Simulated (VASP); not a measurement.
**LiBr (relaxed from the rock salt structure, space group Fm-3m): computed properties**

Method: r2SCAN meta-GGA, VASP's PBE PAW potentials (set 64) (plane waves; VASP).

| Item | Value |
|---|---|
| space group | Fm-3m (225) |
| cell | a = 5.462 Å, b = 5.462 Å, c = 5.462 Å, α = 90.00°, β = 90.00°, γ = 90.00° |
| volume per atom | 20.36 Å^3/atom |
| band gap (over mesh and band path) | 5.98 eV |
| smallest direct gap (over mesh and band path) | 5.98 eV |
| band-edge character | indirect, K-Γ at 0.78 to Γ |
| density | 3.54 g/cm³ |

```
LiBr
1.0
    0.00000     2.73076     2.73076
    2.73076     0.00000     2.73076
    2.73076     2.73076     0.00000
Li Br
1 1
Direct
  0.00000   0.00000   0.00000
  0.50000   0.50000   0.50000
```

The structure was generated: LiBr was put into the rock salt type (Fm-3m), which need not be its known phase. It was relaxed first, which changed the volume by +6 %. Symmetry was kept, so distortions that lower it aren't found.
